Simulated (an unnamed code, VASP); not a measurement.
# HfTe2: VASP beside the unnamed code

One calculation is typed for both programs; each brings its own data sets. How far apart do they land? The cell is taken from a series of runs on this material, whose earlier steps may have relaxed, scaled, displaced or heated it; both programs get it as it stands.

Program: the unnamed code. Level of theory: plane waves, with VASP 6.6.1 beside it; PBEsol. Results are calculated unless marked as measured.

## 1. The structure

The cell holds 3 atoms: 1 Hf and 2 Te. Its edges and angles: a = 3.997 Å, b = 3.910 Å, c = 30.424 Å, α = 90.0°, β = 90.0°, γ = 120.7°. Vacuum lies along c.

As a file:

```xyz
3
Lattice="3.9967 0.0000 0.0000 -1.9983 3.3604 0.0000 0.0000 0.0000 30.4240" Properties=species:S:1:pos:R:3
Hf    0.0000    0.0000   10.0000
Te    0.0000    2.2596   11.7536
Te    1.9983    1.1008    8.2464
```

## 2. VASP: zone-centre phonons, PBEsol

Second derivatives magnify differences that forces hide, and they need a tight electronic threshold.

Lines of VASP's logs that name or quote its potential files are left out.

Contents of INCAR:

```
SYSTEM = HfTe2
PREC = Accurate
ENCUT = 500
EDIFF = 1E-08
NELM = 120
ISMEAR = 1
SIGMA = 0.2
LREAL = .FALSE.
ALGO = Normal
GGA = PS
NBANDS = 17
LASPH = .TRUE.
LORBIT = 11
LWAVE = .FALSE.
LCHARG = .FALSE.
ISIF = 2
IBRION = 8
GGA_COMPAT = .FALSE.
NELMDL = -8
KPAR = 2
```

Contents of POSCAR:

```
HfTe2
1.0
    3.9966929046      0.0000000000      0.0000000000
   -1.9983464523      3.3604248414      0.0000000000
    0.0000000000      0.0000000000     30.4240000000
Hf Te
1 2
Direct
    0.0000000000      0.0000000000      0.3286878780
    0.3362073522      0.6724147045      0.3863274977
    0.6637926478      0.3275852955      0.2710482583
```

Contents of KPOINTS:

```
Automatic mesh
0
Gamma
12 12 1
0 0 0
```

Potentials, in the order of the species: Hf_pv and Te (PBE family, release 64).

Run with:

```bash
> mpirun -np 2 vasp_std
```

Numbers of over 12 decimals in the logs are rounded to 6 here.

Output:

```text
[banner, memory and clock lines left out]
running    2 mpi-ranks, on    1 nodes
 distrk:  each k-point on    1 cores,    2 groups
 distr:  one band on    1 cores,    1 groups

 POSCAR found type information on POSCAR HfTe
 POSCAR found :  2 types and       3 ions
|                                                                             |
|               ----> ADVICE to this user running VASP <----                  |
|                                                                             |
|     You enforced a specific xc type in the INCAR file but a different       |
|     [... a line on the potential file left out ...]
|     I HOPE YOU KNOW WHAT YOU ARE DOING!                                     |
|                                                                             |

 LDA part: xc-table for (Slater+PW92), standard interpolation
 POSCAR, INCAR and KPOINTS ok, starting setup
 FFT: planning ... GRIDC
 FFT: planning ... GRID_SOFT
 FFT: planning ... GRID
 WAVECAR not read
 entering main loop
       N       E                     dE             d eps       ncg     rms          rms(c)
DAV:   1     0.930591909542E+02    0.93059E+02   -0.84218E+03  1838   0.855E+02
DAV:   2    -0.111130965672E+02   -0.10417E+03   -0.10224E+03  1972   0.149E+02
DAV:   3    -0.205942308868E+02   -0.94811E+01   -0.94191E+01  2177   0.441E+01
DAV:   4    -0.208347675060E+02   -0.24054E+00   -0.24024E+00  2375   0.779E+00
DAV:   5    -0.208376911237E+02   -0.29236E-02   -0.29230E-02  2345   0.902E-01
DAV:   6    -0.208377642653E+02   -0.73142E-04   -0.73139E-04  2419   0.101E-01
DAV:   7    -0.208377656661E+02   -0.14008E-05   -0.14008E-05  2338   0.153E-02
DAV:   8    -0.208377657034E+02   -0.37310E-07   -0.37645E-07  2435   0.195E-03    0.437E+01
DAV:   9    -0.199777929759E+02    0.85997E+00   -0.27929E+00  1616   0.720E+00    0.309E+01
DAV:  10    -0.199113476895E+02    0.66445E-01   -0.15327E+00  1918   0.631E+00    0.927E+00
DAV:  11    -0.198528994671E+02    0.58448E-01   -0.25301E-01  1829   0.248E+00    0.897E-01
DAV:  12    -0.198503657943E+02    0.25337E-02   -0.28301E-02  2148   0.851E-01    0.699E-01
DAV:  13    -0.198499925488E+02    0.37325E-03   -0.44381E-03  1976   0.330E-01    0.265E-01
DAV:  14    -0.198499727289E+02    0.19820E-04   -0.33894E-04  1997   0.932E-02    0.116E-01
[...]
DAV:  23    -0.198506362397E+02   -0.69587E-05   -0.11052E-07  1786   0.808E-04    0.228E-04
DAV:  24    -0.198506416483E+02   -0.54085E-05   -0.18213E-07  1705   0.854E-04    0.442E-04
DAV:  25    -0.198506442489E+02   -0.26007E-05   -0.55674E-08  1810   0.612E-04    0.297E-04
DAV:  26    -0.198506448449E+02   -0.59600E-06   -0.67351E-09  1712   0.211E-04    0.342E-04
DAV:  27    -0.198506451700E+02   -0.32511E-06   -0.18448E-09  1440   0.155E-04    0.366E-05
DAV:  28    -0.198506452238E+02   -0.53754E-07    0.44823E-10  1656   0.547E-05    0.453E-05
DAV:  29    -0.198506452599E+02   -0.36106E-07    0.55159E-10  1356   0.383E-05    0.301E-05
DAV:  30    -0.198506452638E+02   -0.38665E-08    0.72731E-10  1366   0.133E-05
   1 F= -.19850645E+02 E0= -.19849614E+02  d E =-.309297E-02
 Linear response reoptimize wavefunctions to high precision
DAV:   1    -0.198506452671E+02   -0.33483E-08    0.72692E-10  1313   0.108E-05
DAV:   2    -0.198506452671E+02   -0.18190E-10    0.73786E-10   938   0.397E-06
 Linear response DOF=           6
 Linear response progress:
  Degree of freedom:   1/  6
       N       E                     dE             d eps       ncg     rms          rms(c)
RMM:   1    -0.216751980470E+00   -0.21675E+00    0.47669E+00  1603   0.132E+01
RMM:   2    -0.225441437220E+00   -0.86895E-02   -0.40797E-02  2244   0.127E+00    0.443E-01
RMM:   3    -0.225076055645E+00    0.36538E-03   -0.23076E-03  3134   0.233E-01    0.136E-01
RMM:   4    -0.224784094043E+00    0.29196E-03   -0.21339E-04  3159   0.696E-02    0.115E-01
RMM:   5    -0.224446004770E+00    0.33809E-03   -0.46353E-05  2935   0.424E-02    0.106E-02
RMM:   6    -0.224413271189E+00    0.32734E-04   -0.57546E-06  3393   0.129E-02    0.299E-03
RMM:   7    -0.224420327903E+00   -0.70567E-05   -0.66174E-07  3148   0.423E-03    0.461E-03
RMM:   8    -0.224419662433E+00    0.66547E-06    0.14446E-07  3381   0.152E-03    0.205E-03
RMM:   9    -0.224418835813E+00    0.82662E-06    0.37836E-07  3354   0.612E-04    0.340E-04
RMM:  10    -0.224418553294E+00    0.28252E-06    0.48934E-07  3402   0.267E-04    0.364E-04
RMM:  11    -0.224418526017E+00    0.27276E-07    0.26576E-07  3574   0.121E-04    0.223E-04
RMM:  12    -0.224418445863E+00    0.80155E-07    0.20161E-07  3494   0.668E-05    0.204E-04
RMM:  13    -0.224418310790E+00    0.13507E-06    0.93164E-08  3228   0.446E-05    0.481E-05
RMM:  14    -0.224418305548E+00    0.52422E-08    0.63691E-08  3463   0.235E-05    0.249E-05
 first order change of Fermi-energy   0.12768E-02
 force on displaced ion       1 direction 1 :  -3.813   0.000   0.000
 Linear response progress:
  Degree of freedom:   2/  6
       N       E                     dE             d eps       ncg     rms          rms(c)
RMM:   1    -0.215632863457E+00   -0.21563E+00    0.47891E+00  1575   0.132E+01
RMM:   2    -0.224733057929E+00   -0.91002E-02   -0.40188E-02  2247   0.127E+00    0.447E-01
RMM:   3    -0.224332606552E+00    0.40045E-03   -0.22864E-03  3115   0.233E-01    0.130E-01
[...]
RMM:   3    -0.267508936447E+00    0.84657E-03   -0.27245E-03  3106   0.271E-01    0.191E-01
RMM:   4    -0.267172917372E+00    0.33602E-03   -0.30118E-04  3338   0.859E-02    0.149E-01
RMM:   5    -0.266778050068E+00    0.39487E-03   -0.10468E-04  2990   0.550E-02    0.259E-02
RMM:   6    -0.266729320674E+00    0.48729E-04   -0.21695E-05  3375   0.214E-02    0.104E-02
RMM:   7    -0.266740882704E+00   -0.11562E-04   -0.91634E-06  3226   0.816E-03    0.671E-03
RMM:   8    -0.266759165801E+00   -0.18283E-04    0.53122E-06  3268   0.632E-03    0.199E-03
RMM:   9    -0.266757920688E+00    0.12451E-05    0.99733E-06  3156   0.285E-03    0.116E-03
RMM:  10    -0.266756950771E+00    0.96992E-06    0.77519E-06  3136   0.193E-03    0.710E-04
RMM:  11    -0.266757139639E+00   -0.18887E-06    0.58398E-06  3381   0.102E-03    0.519E-04
RMM:  12    -0.266756722827E+00    0.41681E-06    0.42829E-06  3071   0.657E-04    0.186E-04
RMM:  13    -0.266756086187E+00    0.63664E-06    0.31583E-06  3038   0.536E-04    0.214E-04
RMM:  14    -0.266756247509E+00   -0.16132E-06    0.17285E-06  3133   0.294E-04    0.915E-05
RMM:  15    -0.266756241967E+00    0.55421E-08    0.12307E-06  3094   0.191E-04    0.725E-05
RMM:  16    -0.266756208887E+00    0.33080E-07    0.71307E-07  3181   0.124E-04    0.222E-05
RMM:  17    -0.266756171655E+00    0.37231E-07    0.40943E-07  3148   0.939E-05    0.351E-05
RMM:  18    -0.266756142913E+00    0.28743E-07    0.25617E-07  3188   0.677E-05    0.339E-05
RMM:  19    -0.266756149076E+00   -0.61633E-08    0.15108E-07  3263   0.387E-05    0.993E-06
RMM:  20    -0.266756139123E+00    0.99531E-08    0.10565E-07  3143   0.281E-05    0.126E-05
RMM:  21    -0.266756130178E+00    0.89455E-08    0.87552E-08  3236   0.188E-05    0.376E-06
 first order change of Fermi-energy  -0.18372E-04
 force on displaced ion       1 direction 3 :  -0.000  -0.456 -12.186
 Linear response progress:
  Degree of freedom:   4/  6
       N       E                     dE             d eps       ncg     rms          rms(c)
RMM:   1    -0.435182598588E-01   -0.43518E-01    0.49702E-02  6169   0.103E+00
RMM:   2    -0.442893305650E-01   -0.77107E-03   -0.23737E-03  4762   0.252E-01    0.284E-01
RMM:   3    -0.443951340798E-01   -0.10580E-03   -0.29495E-04  4438   0.936E-02    0.178E-01
RMM:   4    -0.445992159724E-01   -0.20408E-03   -0.94822E-05  4397   0.535E-02    0.124E-02
RMM:   5    -0.445855327945E-01    0.13683E-04   -0.58461E-06  4666   0.139E-02    0.705E-03
RMM:   6    -0.445718341991E-01    0.13699E-04   -0.92002E-07  4625   0.549E-03    0.288E-03
RMM:   7    -0.445707548388E-01    0.10794E-05   -0.83290E-08  4938   0.157E-03    0.208E-03
RMM:   8    -0.445694181454E-01    0.13367E-05    0.30251E-09  4775   0.563E-04    0.623E-04
RMM:   9    -0.445698070378E-01   -0.38889E-06   -0.19641E-08  4915   0.198E-04    0.316E-04
RMM:  10    -0.445698166193E-01   -0.95814E-08    0.15546E-09  4934   0.721E-05    0.692E-05
 first order change of Fermi-energy  -0.65447E-03
 force on displaced ion       2 direction 1 :  -3.352   0.003   0.000
 Linear response progress:
  Degree of freedom:   5/  6
       N       E                     dE             d eps       ncg     rms          rms(c)
RMM:   1    -0.429965668680E-01   -0.42997E-01    0.46967E-02  3568   0.102E+00
RMM:   2    -0.437191647335E-01   -0.72260E-03   -0.22847E-03  2763   0.247E-01    0.278E-01
RMM:   3    -0.438225307312E-01   -0.10337E-03   -0.27717E-04  2560   0.904E-02    0.174E-01
RMM:   4    -0.440198942393E-01   -0.19736E-03   -0.90123E-05  2549   0.524E-02    0.128E-02
RMM:   5    -0.440072954231E-01    0.12599E-04   -0.57290E-06  2713   0.137E-02    0.721E-03
RMM:   6    -0.439944357648E-01    0.12860E-04   -0.93664E-07  2687   0.539E-03    0.328E-03
RMM:   7    -0.439933809503E-01    0.10548E-05   -0.66020E-08  2907   0.147E-03    0.238E-03
RMM:   8    -0.439923165211E-01    0.10644E-05   -0.55607E-09  2840   0.585E-04    0.737E-04
RMM:   9    -0.439922417113E-01    0.74810E-07   -0.24775E-09  2876   0.185E-04    0.213E-04
RMM:  10    -0.439924164173E-01   -0.17471E-06   -0.18377E-10  2776   0.829E-05    0.924E-05
RMM:  11    -0.439923939649E-01    0.22452E-07    0.18904E-08  2747   0.383E-05    0.373E-05
RMM:  12    -0.439923809340E-01    0.13031E-07    0.91895E-09  2730   0.172E-05    0.710E-06
RMM:  13    -0.439923587085E-01    0.22226E-07    0.70180E-09  2547   0.175E-05    0.120E-05
RMM:  14    -0.439923699024E-01   -0.11194E-07    0.37517E-09  2606   0.749E-06    0.635E-06
RMM:  15    -0.439923709444E-01   -0.10421E-08    0.10560E-08  2603   0.105E-05    0.439E-06
 first order change of Fermi-energy  -0.49525E-01
 force on displaced ion       2 direction 2 :   0.000  -3.283  -0.220
 Linear response progress:
  Degree of freedom:   6/  6
       N       E                     dE             d eps       ncg     rms          rms(c)
RMM:   1    -0.775443023479E-01   -0.77544E-01    0.65856E-02  3593   0.107E+00
RMM:   2    -0.775518287369E-01   -0.75264E-05   -0.24108E-03  2804   0.252E-01    0.424E-01
RMM:   3    -0.774627539368E-01    0.89075E-04   -0.40500E-04  2559   0.999E-02    0.241E-01
RMM:   4    -0.774941323287E-01   -0.31378E-04   -0.79070E-05  2605   0.447E-02    0.576E-02
RMM:   5    -0.774959844878E-01   -0.18522E-05   -0.14226E-05  2549   0.195E-02    0.126E-02
RMM:   6    -0.774827763693E-01    0.13208E-04   -0.14790E-06  2622   0.683E-03    0.730E-03
RMM:   7    -0.774757841165E-01    0.69923E-05   -0.37669E-07  2737   0.318E-03    0.287E-03
RMM:   8    -0.774812387053E-01   -0.54546E-05   -0.15136E-07  2646   0.160E-03    0.250E-03
RMM:   9    -0.774821604559E-01   -0.92175E-06   -0.29148E-08  2741   0.583E-04    0.771E-04
RMM:  10    -0.774816018348E-01    0.55862E-06    0.45044E-09  2687   0.347E-04    0.539E-04
RMM:  11    -0.774825109844E-01   -0.90915E-06   -0.14581E-08  2741   0.281E-04    0.213E-04
RMM:  12    -0.774826903007E-01   -0.17932E-06    0.10000E-10  2692   0.844E-05    0.147E-04
RMM:  13    -0.774834064420E-01   -0.71614E-06   -0.15369E-08  2821   0.246E-04    0.231E-04
RMM:  14    -0.774834281242E-01   -0.21682E-07    0.11304E-08  2817   0.518E-05    0.138E-04
RMM:  15    -0.774834887886E-01   -0.60664E-07    0.23623E-09  2855   0.709E-05    0.150E-05
RMM:  16    -0.774835071582E-01   -0.18370E-07    0.12528E-08  2760   0.211E-05    0.342E-05
RMM:  17    -0.774834997969E-01    0.73613E-08    0.17621E-08  2769   0.333E-05    0.125E-05
 first order change of Fermi-energy   0.98983E-01
 force on displaced ion       2 direction 3 :   0.000  -0.211  -7.587
 Linear response finished
```

Parts of OUTCAR (step 2):

```text
ion  position               nearest neighbor table
   1  0.000  0.000  0.329-   3 2.86   2 2.86   3 2.88   2 2.88   3 2.88   2 2.88
   2  0.336  0.672  0.386-   1 2.86   1 2.88   1 2.88
   3  0.664  0.328  0.271-   1 2.86   1 2.88   1 2.88

  LATTYP: Found a base centered orthorhombic cell.
 ALAT       =     3.9966929046
 B/A-ratio  =     1.6816027259
 C/A-ratio  =     7.6122936453

 Subroutine GETGRP returns: Found  4 space group operations
 (whereof  2 operations were pure point group operations)

The static configuration has the point symmetry C_1h.
 The point group associated with its full space group is C_2h.

 Found     43 irreducible k-points:

   k-points           NKPTS =     43   k-points in BZ     NKDIM =     43   number of bands    NBANDS=     17

   dimension x,y,z NGX =    30 NGY =   30 NGZ =  224
   dimension x,y,z NGXF=    60 NGYF=   60 NGZF=  448

   ENCUT  =  500.0 eV  36.75 Ry    6.06 a.u.   7.29  7.13 55.47*2*pi/ulx,y,z

   NELECT =      22.0000    total number of electrons

 k-points in reciprocal lattice and weights: Automatic mesh
   0.00000000  0.00000000  0.00000000       0.007
   0.08333333  0.00000000  0.00000000       0.028
   0.16666667  0.00000000  0.00000000       0.028
   0.25000000  0.00000000  0.00000000       0.028
   0.33333333  0.00000000  0.00000000       0.028
   0.41666667  0.00000000  0.00000000       0.028
   0.50000000  0.00000000  0.00000000       0.014
   0.00000000  0.08333333  0.00000000       0.014
   0.08333333  0.08333333  0.00000000       0.028
[...]
0.16666667  0.41666667  0.00000000       0.014
   0.00000000  0.50000000  0.00000000       0.007

 average (electrostatic) potential at core
       1 -45.5686       2 -96.2949       3 -96.2949

  Total       -1.1233964     -0.2251031     -0.0546156      0.0000000     -0.0011706      0.0000000
  in kB       -4.4048622     -0.8826342     -0.2141490      0.0000000     -0.0045898      0.0000000
  external PRESSURE =      -1.8338818 kB  Pullay stress =       0.0000000 kB

  energy-cutoff  :      500.00
  volume of cell :      408.61
      direct lattice vectors                 reciprocal lattice vectors
     3.996692905  0.000000000  0.000000000     0.250206864  0.148790711  0.000000000
    -1.998346452  3.360424841  0.000000000     0.000000000  0.297581421  0.000000000
     0.000000000  0.000000000 30.424000000     0.000000000  0.000000000  0.032868788

 POSITION                                       TOTAL-FORCE (eV/Angst)
 -----------------------------------------------------------------------------------
      0.00000      0.00000     10.00000         0.000000      0.000000     -0.000000
     -0.00000      2.25960     11.75363        -0.000000     -0.000458     -0.013630
      1.99835      1.10083      8.24637         0.000000      0.000458      0.013630
 -----------------------------------------------------------------------------------
    total drift:                               -0.000000     -0.000000      0.000008

 Eigenvectors and eigenvalues of the dynamical matrix
 ----------------------------------------------------

   1 f  =    5.330607 THz    33.493194 2PiTHz  177.809921 cm-1    22.045611 meV
             X         Y         Z           dx          dy          dz
      0.000000  0.000000 10.000000    -0.000000   -0.040039   -0.765986
     -0.000000  2.259599 11.753628    -0.000000    0.024086    0.453047
      1.998346  1.100826  8.246372     0.000000    0.024086    0.453047

   2 f  =    4.172165 THz    26.214486 2PiTHz  139.168446 cm-1    17.254680 meV
             X         Y         Z           dx          dy          dz
      0.000000  0.000000 10.000000    -0.000000    0.000000   -0.000000
     -0.000000  2.259599 11.753628    -0.000000    0.032757    0.706348
      1.998346  1.100826  8.246372     0.000000   -0.032757   -0.706348

   3 f  =    3.040352 THz    19.103095 2PiTHz  101.415224 cm-1    12.573880 meV
             X         Y         Z           dx          dy          dz
      0.000000  0.000000 10.000000     0.000000    0.000000    0.000000
     -0.000000  2.259599 11.753628     0.000000   -0.706348    0.032757
      1.998346  1.100826  8.246372    -0.000000    0.706348   -0.032757

   4 f  =    3.033012 THz    19.056978 2PiTHz  101.170397 cm-1    12.543525 meV
             X         Y         Z           dx          dy          dz
      0.000000  0.000000 10.000000     0.000000   -0.000000   -0.000000
     -0.000000  2.259599 11.753628     0.707107    0.000000   -0.000000
      1.998346  1.100826  8.246372    -0.707107   -0.000000    0.000000

   5 f  =    2.976828 THz    18.703963 2PiTHz   99.296298 cm-1    12.311166 meV
             X         Y         Z           dx          dy          dz
      0.000000  0.000000 10.000000     0.767539   -0.000000   -0.000000
     -0.000000  2.259599 11.753628    -0.453257    0.000000   -0.000000
      1.998346  1.100826  8.246372    -0.453257   -0.000000    0.000000

   6 f  =    2.821930 THz    17.730709 2PiTHz   94.129452 cm-1    11.670559 meV
             X         Y         Z           dx          dy          dz
      0.000000  0.000000 10.000000     0.000000    0.764869   -0.040504
     -0.000000  2.259599 11.753628    -0.000000   -0.453989    0.023693
      1.998346  1.100826  8.246372    -0.000000   -0.453989    0.023693

   7 f/i=    0.000053 THz     0.000336 2PiTHz    0.001782 cm-1     0.000221 meV
             X         Y         Z           dx          dy          dz
      0.000000  0.000000 10.000000    -0.000000    0.100841   -0.633564
     -0.000000  2.259599 11.753628    -0.000000    0.085254   -0.535673
      1.998346  1.100826  8.246372    -0.000000    0.085254   -0.535673

   8 f/i=    0.002047 THz     0.012861 2PiTHz    0.068276 cm-1     0.008465 meV
             X         Y         Z           dx          dy          dz
      0.000000  0.000000 10.000000     0.641003    0.000000   -0.000000
     -0.000000  2.259599 11.753628     0.542732    0.000000   -0.000000
      1.998346  1.100826  8.246372     0.542732    0.000000   -0.000000

   9 f/i=    0.005719 THz     0.035935 2PiTHz    0.190772 cm-1     0.023653 meV
             X         Y         Z           dx          dy          dz
      0.000000  0.000000 10.000000     0.000000   -0.634982   -0.101106
     -0.000000  2.259599 11.753628     0.000000   -0.534833   -0.085097
      1.998346  1.100826  8.246372     0.000000   -0.534833   -0.085097

 ELASTIC MODULI CONTR FROM IONIC RELAXATION (kBar)
 Direction    XX          YY          ZZ          XY          YZ          ZX
 --------------------------------------------------------------------------------
 XX         -78.2420    -48.6596   -117.6371      0.0000     40.4792     -0.0000
 YY         -48.6596    -83.2876   -120.4762     -0.0000    -48.4850      0.0000
 ZZ        -117.6371   -120.4762   -219.0895     -0.0000     -4.8679      0.0000
 XY           0.0000     -0.0000     -0.0000    -17.0673     -0.0000     42.3684
 YZ          40.4792    -48.4850     -4.8679     -0.0000   -123.2646      0.0000
 ZX          -0.0000      0.0000      0.0000     42.3684      0.0000   -105.1767
 --------------------------------------------------------------------------------
```

[end of part 1 of 2]

[Lines on the potential files, build, host, timing and source positions are cut from VASP's logs without a mark.]

[Logs are printed without paths, hosts, clocks, repeated set-up lines and the standing remarks that a program may print on its own settings, such as how far it seeks lower states.]

[Hosts, paths, dates, database ids (printed as entryN), source tags and the programs' standing remarks are cut or masked in the printed files.]

[VASP runs that did not converge can be left out without a line of their own.]
